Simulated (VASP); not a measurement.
# Pd: surface energy and work function by face, part 2 of 4

Which face of Pd is cheapest, and which holds its electrons hardest?

VASP 6.6.1; PBE; plane waves and PAW (Pd).

So far. Step 3 (The bulk reference, job self-consistent run, k-mesh …): The run ends at a pressure of -0.34 GPa.

## (4) Surface relaxation, 7 atoms, face Pd(111)

System of this step: Pd(111). The cell holds 7 atoms: 7 Pd. Cell: a = 2.785 Å, b = 2.785 Å, c = 28.643 Å, α = 90.0°, β = 90.0°, γ = 60.0°. It derives from Pd. 7 layers of fcc Pd, cut at this functional's lattice. Vacuum lies along c.

All atoms relax at the fixed cell.

INCAR reads:

```
SYSTEM = Pd
PREC = Normal
ENCUT = 320
EDIFF = 1E-05
NELM = 120
ISMEAR = 1
SIGMA = 0.15
LREAL = .FALSE.
ALGO = Fast
GGA = PE
NBANDS = 43
LASPH = .TRUE.
LORBIT = 11
LWAVE = .FALSE.
LCHARG = .FALSE.
KPAR = 4
IBRION = 2
NSW = 40
ISIF = 2
EDIFFG = -0.03
POTIM = 0.4
MAXMIX = 40
```

POSCAR reads:

```
Pd
1.0
    2.7848476653      0.0000000000      0.0000000000
    1.3924238326      2.4117488238      0.0000000000
    0.0000000000      0.0000000000     28.6429115827
Pd
7
Direct
    0.0000000000      0.0000000000      0.2618448900
    0.3333333300      0.3333333300      0.3412299300
    0.6666666700      0.6666666700      0.4206149600
    0.0000000000      0.0000000000      0.5000000000
    0.3333333300      0.3333333300      0.5793850400
    0.6666666700      0.6666666700      0.6587700700
    0.0000000000      0.0000000000      0.7381551100
```

KPOINTS reads:

```
Automatic mesh
0
Gamma
12 12 1
0 0 0
```

Potentials, in the order of the species: Pd (PBE family, release 64).

On the command line:

```bash
> mpirun -np 4 vasp_std
```

Log:

```text
[banner, memory and clock lines left out]
running    4 mpi-ranks, on    1 nodes
 distrk:  each k-point on    1 cores,    4 groups
 distr:  one band on    1 cores,    1 groups

 POSCAR found type information on POSCAR Pd
 POSCAR found :  1 types and       7 ions
 LDA part: xc-table for (Slater+PW92), standard interpolation
 POSCAR, INCAR and KPOINTS ok, starting setup
 FFT: planning ... GRIDC
 FFT: planning ... GRID_SOFT
 FFT: planning ... GRID
 WAVECAR not read
 entering main loop
       N       E                     dE             d eps       ncg     rms          rms(c)
DAV:   1     0.349904246587E+03    0.34990E+03   -0.26635E+04  1674   0.101E+03
DAV:   2    -0.229435653262E+02   -0.37285E+03   -0.35819E+03  1917   0.266E+02
DAV:   3    -0.367715113224E+02   -0.13828E+02   -0.12903E+02  1839   0.489E+01
DAV:   4    -0.372056628530E+02   -0.43415E+00   -0.42795E+00  1879   0.840E+00
DAV:   5    -0.372173615836E+02   -0.11699E-01   -0.11692E-01  1850   0.143E+00    0.172E+01
RMM:   6    -0.355278923206E+02    0.16895E+01   -0.53234E+00  1644   0.128E+01    0.875E+00
RMM:   7    -0.391886855932E+02   -0.36608E+01   -0.18811E+00  1641   0.580E+00    0.156E+01
RMM:   8    -0.365333709774E+02    0.26553E+01   -0.12887E+00  1649   0.517E+00    0.109E+01
RMM:   9    -0.359345682664E+02    0.59880E+00   -0.71087E-01  1643   0.375E+00    0.674E+00
RMM:  10    -0.356416798483E+02    0.29289E+00   -0.62289E-01  1649   0.368E+00    0.461E+00
RMM:  11    -0.354689130184E+02    0.17277E+00   -0.25648E-01  1644   0.258E+00    0.190E+00
RMM:  12    -0.354328112506E+02    0.36102E-01   -0.13677E-02  1635   0.588E-01    0.743E-01
RMM:  13    -0.354305446795E+02    0.22666E-02   -0.27109E-03  1645   0.206E-01    0.635E-01
RMM:  14    -0.354278338867E+02    0.27108E-02   -0.28801E-03  1655   0.234E-01    0.348E-01
RMM:  15    -0.354269902957E+02    0.84359E-03   -0.15452E-03  1649   0.181E-01    0.168E-01
RMM:  16    -0.354271290829E+02   -0.13879E-03   -0.51982E-04  1648   0.844E-02    0.275E-01
RMM:  17    -0.354266556573E+02    0.47343E-03   -0.15237E-04  1625   0.536E-02    0.437E-02
RMM:  18    -0.354267848220E+02   -0.12916E-03   -0.11179E-04  1536   0.419E-02    0.609E-02
RMM:  19    -0.354269247577E+02   -0.13994E-03   -0.51627E-05  1248   0.307E-02    0.164E-02
RMM:  20    -0.354270343241E+02   -0.10957E-03   -0.23149E-05  1031   0.153E-02    0.374E-02
RMM:  21    -0.354271237059E+02   -0.89382E-04   -0.25433E-05  1007   0.175E-02    0.119E-02
RMM:  22    -0.354271564108E+02   -0.32705E-04   -0.81935E-06   919   0.892E-03    0.995E-03
RMM:  23    -0.354271819614E+02   -0.25551E-04   -0.25325E-06   741   0.545E-03    0.386E-03
RMM:  24    -0.354272069431E+02   -0.24982E-04   -0.72978E-07   357   0.350E-03    0.358E-03
RMM:  25    -0.354272215764E+02   -0.14633E-04   -0.12907E-06   530   0.424E-03    0.470E-03
RMM:  26    -0.354272241942E+02   -0.26178E-05   -0.42480E-07   287   0.296E-03
   1 F= -.35427224E+02 E0= -.35423378E+02  d E =-.354272E+02
 curvature:   0.00 expect dE= 0.000E+00 dE for cont linesearch  0.000E+00
 trial: gam= 0.00000 g(F)=  0.282E-03 g(S)=  0.000E+00 ort = 0.000E+00 (trialstep = 0.100E+01)
 search vector abs. value=  0.282E-03
 bond charge predicted
       N       E                     dE             d eps       ncg     rms          rms(c)
DAV:   1    -0.354273740126E+02   -0.15244E-03   -0.64897E-02  1685   0.103E+00    0.369E-02
RMM:   2    -0.354273928661E+02   -0.18853E-04   -0.68124E-04  1643   0.151E-01    0.723E-02
RMM:   3    -0.354274278056E+02   -0.34940E-04   -0.13401E-04  1582   0.604E-02    0.296E-02
RMM:   4    -0.354274349035E+02   -0.70979E-05   -0.29515E-05  1037   0.283E-02
   2 F= -.35427435E+02 E0= -.35423580E+02  d E =-.210709E-03
 trial-energy change:   -0.000211  1 .order   -0.000188   -0.000282   -0.000093
 step:   1.4935(harm=  1.4935)  dis= 0.00304  next Energy=   -35.427435 (dE=-0.211E-03)
 reached required accuracy - stopping structural energy minimisation
```

The job ended after 14 s (4 MPI ranks of Intel Xeon 6975P-C (Granite Rapids), shared host; peak memory 0.7 GiB).

OUTCAR, selected parts (step 4):

```text
  LATTYP: Found a hexagonal cell.
 ALAT       =     2.7848476653
 C/A-ratio  =    10.2852705159

 Subroutine GETGRP returns: Found 12 space group operations
 (whereof 12 operations were pure point group operations)

The static configuration has the point symmetry D_3d.

 Found     19 irreducible k-points:

   k-points           NKPTS =     19   k-points in BZ     NKDIM =     19   number of bands    NBANDS=     43

   dimension x,y,z NGX =    12 NGY =   12 NGZ =  126
   dimension x,y,z NGXF=    24 NGYF=   24 NGZF=  252

   ENCUT  =  320.0 eV  23.52 Ry    4.85 a.u.   4.06  4.06 41.78*2*pi/ulx,y,z

   NELECT =      70.0000    total number of electrons

 E-fermi :   2.7640

 k-point     1 :       0.0000    0.0000    0.0000
  band No.  band energies     occupation
    ...
     37       2.4320      2.00755
     38       2.6109      2.05427
     39       2.6110      2.05424
     40       2.7332      1.33945
     41       2.7333      1.33925
     42       3.7870     -0.00000
     43       4.1765     -0.00000

 k-point     2 :       0.0833   -0.0000    0.0000
  band No.  band energies     occupation
    ...
     36       2.2235      2.00000
     37       2.3274      2.00031
     38       2.5751      2.07056
     39       2.6171      2.04569
     40       2.7443      1.22007
     41       3.3828     -0.00000
     42       4.4434     -0.00000
     43       4.9594     -0.00000

  Total       -2.4264280     -2.4264280     -0.6202688      0.0000000      0.0000000      0.0000000
  in kB      -20.2081853    -20.2081853     -5.1658269      0.0000000      0.0000000      0.0000000
  external PRESSURE =     -15.1940658 kB  Pullay stress =       0.0000000 kB

  energy-cutoff  :      320.00
  volume of cell :      192.38
      direct lattice vectors                 reciprocal lattice vectors
     2.784847665  0.000000000  0.000000000     0.359086069 -0.207318438  0.000000000
     1.392423833  2.411748824  0.000000000     0.000000000  0.414636877  0.000000000
     0.000000000  0.000000000 28.642911583     0.000000000  0.000000000  0.034912652

 POSITION                                       TOTAL-FORCE (eV/Angst)
 -----------------------------------------------------------------------------------
      1.39242      2.41175      7.49886         0.000000      0.000000     -0.009739
      1.39242      0.80392      9.77586        -0.000000     -0.000000      0.017509
      2.78485      1.60783     12.04762        -0.000000     -0.000000      0.009880
      2.78485      0.00000     14.32146        -0.000000      0.000000     -0.000000
      1.39242      0.80392     16.59529        -0.000000      0.000000     -0.009880
      2.78485      1.60783     18.86706         0.000000      0.000000     -0.017509
      1.39242      2.41175     21.14405         0.000000     -0.000000      0.009739
 -----------------------------------------------------------------------------------
    total drift:                                0.000000      0.000000      0.000000

  FREE ENERGIE OF THE ION-ELECTRON SYSTEM (eV)
  ---------------------------------------------------
  free  energy   TOTEN  =       -35.4274349035 eV

  energy  without entropy=      -35.4158697410  energy(sigma->0) =      -35.42357985

 total charge
# of ion       s       p       d       tot
------------------------------------------
    1        0.454   0.326   8.469   9.250
    2        0.469   0.442   8.435   9.345
    3        0.473   0.444   8.438   9.355
    4        0.477   0.444   8.438   9.359
    5        0.473   0.444   8.438   9.355
    6        0.469   0.442   8.435   9.345
    7        0.454   0.326   8.469   9.250
--------------------------------------------------
tot          3.270   2.868  59.122  65.259

[... 1 part as in an earlier step ...]

[... 7 further parts left out ...]
```

CONTCAR:

```
Pd
   1.00000000000000
     2.7848476653000001    0.0000000000000000    0.0000000000000000
     1.3924238326000000    2.4117488238000000    0.0000000000000000
     0.0000000000000000    0.0000000000000000   28.6429115826999983
  Pd
     7
Direct
     0.0000000000000000    1.0000000000000000    0.2618052202793432
     0.3333333300000021    0.3333333300000021    0.3413010699112664
     0.6666666699999979    0.6666666699999979    0.4206144640307127
     1.0000000000000000    0.0000000000000000    0.5000000000000000
     0.3333333300000021    0.3333333300000021    0.5793855359692872
     0.6666666699999979    0.6666666699999979    0.6586989300887336
     0.0000000000000000    1.0000000000000000    0.7381947797206568
```

The run keeps the 12 symmetry operations of its start, so it cannot find a distortion of lower symmetry.

No atom moved by 0.005 Å in the relaxation.

Numbers from this step:

```yaml
electronic_cycles: 30
electrons: 70
free_energy_toten: -35.43 eV
energy_at_zero_smearing: -35.42 eV
fermi_energy: 2.764 eV
```

The run ended after 2 ionic steps, 0.000 eV below its first step, once the forces on the free atoms met EDIFFG = -0.03.

## (5) Potential and states of the slab, 7 atoms, face Pd(111)

A static run writes the electrostatic potential without exchange and correlation (LVHAR), which is flat in the vacuum and gives the level to count from. The dipole correction cancels the field that unlike faces would set up across the vacuum.

INCAR reads:

```
SYSTEM = Pd
PREC = Normal
ENCUT = 320
EDIFF = 1E-06
NELM = 120
ISMEAR = 1
SIGMA = 0.15
LREAL = .FALSE.
ALGO = Fast
GGA = PE
NBANDS = 43
LASPH = .TRUE.
LORBIT = 11
LWAVE = .FALSE.
LCHARG = .TRUE.
KPAR = 4
IDIPOL = 3
LDIPOL = .TRUE.
DIPOL = 0.5 0.5 0.5
LVHAR = .TRUE.
LVACPOTAV = .TRUE.
NEDOS = 1500
```

POSCAR reads:

```
Pd
1.0
    2.7848476653      0.0000000000      0.0000000000
    1.3924238326      2.4117488238      0.0000000000
    0.0000000000      0.0000000000     28.6429115827
Pd
7
Direct
    0.0000000000      0.0000000000      0.2618052203
    0.3333333300      0.3333333300      0.3413010699
    0.6666666700      0.6666666700      0.4206144640
    0.0000000000      0.0000000000      0.5000000000
    0.3333333300      0.3333333300      0.5793855360
    0.6666666700      0.6666666700      0.6586989301
    0.0000000000      0.0000000000      0.7381947797
```

KPOINTS is that of step 4.

On the command line:

```bash
> mpirun -np 4 vasp_std
```

Log:

```text
[... set-up lines as in an earlier step ...]
 entering main loop
       N       E                     dE             d eps       ncg     rms          rms(c)
DAV:   1     0.349870862298E+03    0.34987E+03   -0.26634E+04  1674   0.101E+03
DAV:   2    -0.229406166001E+02   -0.37281E+03   -0.35816E+03  1917   0.266E+02
DAV:   3    -0.367730321070E+02   -0.13832E+02   -0.12907E+02  1839   0.489E+01
DAV:   4    -0.372053932755E+02   -0.43236E+00   -0.42623E+00  1871   0.840E+00
DAV:   5    -0.372170816516E+02   -0.11688E-01   -0.11682E-01  1858   0.143E+00    0.172E+01
RMM:   6    -0.355281698321E+02    0.16889E+01   -0.53233E+00  1647   0.128E+01    0.875E+00
RMM:   7    -0.393222847915E+02   -0.37941E+01   -0.18964E+00  1737   0.581E+00    0.159E+01
RMM:   8    -0.364860655233E+02    0.28362E+01   -0.13260E+00  1799   0.523E+00    0.108E+01
RMM:   9    -0.359582427007E+02    0.52782E+00   -0.73780E-01  1752   0.379E+00    0.685E+00
RMM:  10    -0.356369807113E+02    0.32126E+00   -0.62003E-01  1718   0.368E+00    0.457E+00
RMM:  11    -0.354711291909E+02    0.16585E+00   -0.25664E-01  1671   0.257E+00    0.195E+00
RMM:  12    -0.354328843410E+02    0.38245E-01   -0.14669E-02  1673   0.609E-01    0.733E-01
RMM:  13    -0.354315009298E+02    0.13834E-02   -0.28947E-03  1741   0.214E-01    0.695E-01
RMM:  14    -0.354278657889E+02    0.36351E-02   -0.29451E-03  1777   0.238E-01    0.292E-01
RMM:  15    -0.354271948252E+02    0.67096E-03   -0.15469E-03  1748   0.174E-01    0.166E-01
RMM:  16    -0.354273856594E+02   -0.19083E-03   -0.51879E-04  1780   0.855E-02    0.286E-01
RMM:  17    -0.354268752386E+02    0.51042E-03   -0.15450E-04  1780   0.536E-02    0.512E-02
RMM:  18    -0.354269786428E+02   -0.10340E-03   -0.10710E-04  1814   0.416E-02    0.576E-02
RMM:  19    -0.354271391708E+02   -0.16053E-03   -0.55352E-05  1813   0.305E-02    0.169E-02
RMM:  20    -0.354272403507E+02   -0.10118E-03   -0.22107E-05  1651   0.147E-02    0.387E-02
RMM:  21    -0.354273348977E+02   -0.94547E-04   -0.26739E-05  1841   0.183E-02    0.135E-02
RMM:  22    -0.354273703066E+02   -0.35409E-04   -0.86991E-06  1390   0.904E-03    0.873E-03
RMM:  23    -0.354273971057E+02   -0.26799E-04   -0.23896E-06  1165   0.501E-03    0.370E-03
RMM:  24    -0.354274218585E+02   -0.24753E-04   -0.10340E-06  1055   0.366E-03    0.354E-03
RMM:  25    -0.354274369240E+02   -0.15065E-04   -0.13773E-06  1074   0.365E-03    0.576E-03
RMM:  26    -0.354274396214E+02   -0.26974E-05   -0.32452E-07   806   0.180E-03    0.372E-03
RMM:  27    -0.354274401908E+02   -0.56942E-06   -0.10426E-07   465   0.115E-03
 -----------------------------------------------------------------------------
|                                                                             |
|           W    W    AA    RRRRR   N    N  II  N    N   GGGG   !!!           |
|           W    W   A  A   R    R  NN   N  II  NN   N  G    G  !!!           |
|           W    W  A    A  R    R  N N  N  II  N N  N  G       !!!           |
|           W WW W  AAAAAA  RRRRR   N  N N  II  N  N N  G  GGG   !            |
|           WW  WW  A    A  R   R   N   NN  II  N   NN  G    G                |
|           W    W  A    A  R    R  N    N  II  N    N   GGGG   !!!           |
|                                                                             |
|     Did not find any points to average over, which means that no vacuum     |
|     field-free region was found. Please increase the size of  your cell     |
|     in the dimension of the dipole correction to obtain accurate            |
|     workfunction values.                                                    |
|                                                                             |
 -----------------------------------------------------------------------------

   1 F= -.35427440E+02 E0= -.35423588E+02  d E =-.115566E-01
```

Run time: 13 s. Hardware: 4 MPI ranks; peak memory 0.69 GiB.

From OUTCAR (step 5):

```text
   NELECT =      70.0000    total number of electrons

 dipolmoment           0.000000      0.000000     -0.000000 electrons x Angstroem

 E-fermi :   2.7643

 k-point     1 :       0.0000    0.0000    0.0000
  band No.  band energies     occupation
    ...
     37       2.4321      2.00753
     38       2.6117      2.05365
     39       2.6117      2.05362
     40       2.7335      1.33907
     41       2.7335      1.33887
     42       3.7877     -0.00000
     43       4.1770     -0.00000

  Total       -2.4467156     -2.4467156     -0.6304431      0.0000000      0.0000000      0.0000000
  in kB      -20.3771479    -20.3771479     -5.2505618      0.0000000      0.0000000      0.0000000
  external PRESSURE =     -15.3349525 kB  Pullay stress =       0.0000000 kB

 POSITION                                       TOTAL-FORCE (eV/Angst)
 -----------------------------------------------------------------------------------
      0.00000      0.00000      7.49886        -0.000000     -0.000000     -0.014509
      1.39242      0.80392      9.77586         0.000000     -0.000000      0.028772
      2.78485      1.60783     12.04762        -0.000000     -0.000000      0.009037
      0.00000      0.00000     14.32146        -0.000000     -0.000000      0.000000
      1.39242      0.80392     16.59529         0.000000      0.000000     -0.009037
      2.78485      1.60783     18.86706        -0.000000      0.000000     -0.028772
      0.00000      0.00000     21.14405         0.000000      0.000000      0.014509
 -----------------------------------------------------------------------------------
    total drift:                                0.000000      0.000000      0.000000

  FREE ENERGIE OF THE ION-ELECTRON SYSTEM (eV)
  ---------------------------------------------------
  free  energy   TOTEN  =       -35.4274401908 eV

  energy  without entropy=      -35.4158835606  energy(sigma->0) =      -35.42358798

 vacuum level on the upper side and lower side of the slab         7.989         7.989

[... 7 parts as in an earlier step ...]

[... 10 further parts left out ...]
```

This step gave:

```yaml
electronic_cycles: 27
dipole_moment: 0, 0, 0 e·Å
vacuum_levels: 8.029, 8.029 eV
work_functions_of_the_upper_and_lower_face: 5.265, 5.265 eV
```

The planar average of the electrostatic potential oscillates, so the rows of the table below give means over windows of 2.27 Å about each position, cut where the curve ends. Its maxima inside the range that stand out by 2 % of the span (Å: eV): 8.6: 1.59, 10.9: 1.34, 13.2: 1.35, 15.5: 1.35, 17.7: 1.34, 20.0: 1.59. Its minima: 7.5: -19.5, 9.8: -19.6, 12.0: -19.6, 14.3: -19.6, 16.6: -19.6, 18.9: -19.6, 21.1: -19.5.

Zero at the Fermi level. Planar average of the electrostatic potential against height; means over each step:

| height (Å) | planar average of the electrostatic potential (eV) |
| --- | --- |
| 1.14 | 5.26 |
| 3.41 | 5.26 |
| 5.68 | 3.78 |
| 7.95 | -8.96 |
| 10.22 | -9.19 |
| 12.49 | -9.20 |
| 14.76 | -9.20 |
| 17.03 | -9.21 |
| 19.30 | -9.09 |
| 21.57 | -8.00 |
| 23.84 | 5.14 |
| 26.11 | 5.26 |
| 28.38 | 5.26 |

Density of states in the PAW spheres, an atom over height of the layer and energy from the Fermi level.

Values in states/eV, 22 rows by 7 columns, each cell a mean:
```
0.32 0.26 0.28 0.28 0.28 0.26 0.32
2.30 2.65 2.45 2.34 2.45 2.65 2.30
2.57 2.04 1.80 1.79 1.80 2.04 2.57
2.40 1.85 1.50 1.88 1.50 1.85 2.40
2.57 1.54 2.21 1.91 2.21 1.54 2.57
2.07 1.59 1.65 1.74 1.65 1.59 2.07
2.71 1.78 1.74 1.73 1.74 1.78 2.71
2.47 2.57 2.58 2.65 2.58 2.57 2.47
1.60 2.00 2.06 1.94 2.06 2.00 1.60
1.44 1.52 1.75 1.69 1.75 1.52 1.44
1.38 1.57 1.32 1.47 1.32 1.57 1.38
1.62 2.12 1.56 1.66 1.56 2.12 1.62
0.93 2.14 2.18 1.98 2.18 2.14 0.93
0.32 1.07 1.47 1.45 1.47 1.07 0.32
0.08 0.24 0.34 0.37 0.34 0.24 0.08
0.05 0.12 0.11 0.12 0.11 0.12 0.05
0.02 0.06 0.07 0.06 0.07 0.06 0.02
0.01 0.04 0.05 0.04 0.05 0.04 0.01
0.00 0.02 0.03 0.04 0.03 0.02 0.00
0.00 0.00 0.00 0.00 0.00 0.00 0.00
0.00 0.00 0.00 0.00 0.00 0.00 0.00
0.00 0.00 0.00 0.00 0.00 0.00 0.00
```
Columns: height of the layer (Å) from 7.5 to 21.1; rows upwards: energy from the Fermi level (eV) from -7.9 to 0.5.

Valence density in the ca plane at fractional y = 0.000, with atoms of Pd within 0.2 Å of it. It is the smooth field of the valence electrons, not physical close to the nuclei.

Ten steps, logarithmic in the rise over the least value, from '0' (0.0 e/Å³) to '9' (5.6 e/Å³), each cell a mean:
```
32223333357998643333222333346899752100000000
43333443346776533444333444334677642000000000
54334554334554334555434555433455421000000000
65445665333333334665434566433333321000000000
54335665333444334565434565433444321000000000
44334444335676433454333454334566531000000000
33223333347897533333323333335788742000000000
32222333357998643333222333346899852100000000
```
Columns run along c (16.0 Å, from fractional 0.35 to 0.91 of the cell), rows up along a (2.8 Å). Atoms in or near the plane, at fractional coordinates: Pd at (0.50, 0.00), Pd at (0.74, 0.00).

The map of layer states is cut here 0.5 eV above the Fermi level, so it leaves out the states above that.

The vacuum level lies 5.26 eV above the Fermi level at the upper face; both faces agree, as the slab has next to no dipole.

The program found no field-free point at its default tolerance, and its printed vacuum level lies off the flat part of the planar average, by -0.04 eV at the upper face; the levels here are read from the flat part.

On this mesh the fine structure of the density of states is sampling noise, and high empty states may be cut by the number of bands.

(Part 2 of 4 ends here.)

[Lines on the potential files, build, host, timing and source positions are cut from VASP's logs without a mark.]

[Logs are printed without paths, hosts, clocks, repeated set-up lines and the standing remarks that a program may print on its own settings, such as how far it seeks lower states.]

[Hosts, paths, dates, database ids (printed as entryN), source tags and the programs' standing remarks are cut or masked in the printed files.]

[Runs that stopped without an error message from VASP are left out.]

[In band tables of VASP the shares of atoms and orbitals are scaled to a sum of 1 inside the atoms' spheres.]
